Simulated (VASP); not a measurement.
```
CELL_PARAMETERS angstrom
      1.85462    -3.21229     0.00000
      1.85462     3.21229     0.00000
      0.00000     0.00000     6.16583
ATOMIC_POSITIONS crystal
  Hf 0.00000 0.00000 0.00000
  Se 0.33333 0.66667 0.25475
  Se 0.66667 0.33333 0.74525
```

The numbers are results of PBEsol GGA, VASP's PBE PAW potentials (set 64) (plane waves; VASP 6.6.1), not measurements. Run with 400 eV cut-off, 8×8×4 Γ-centred mesh, tetrahedra with Blöchl corrections, potentials Hf_pv Se.

Without a dispersion term in the relaxation, distances and binding between the weakly bound layers, chains or molecules are unreliable, and so is what depends on them.

Task: Estimate the energy per atom (σ→0).

Result: 
```
Property                        Value
---------------------  --------------
energy per atom (σ→0)  -7.399 eV/atom
```

Only differences to runs with the same potentials and settings are physical.

The compound is HfSe2 in the 1T layered structure. It was relaxed first.
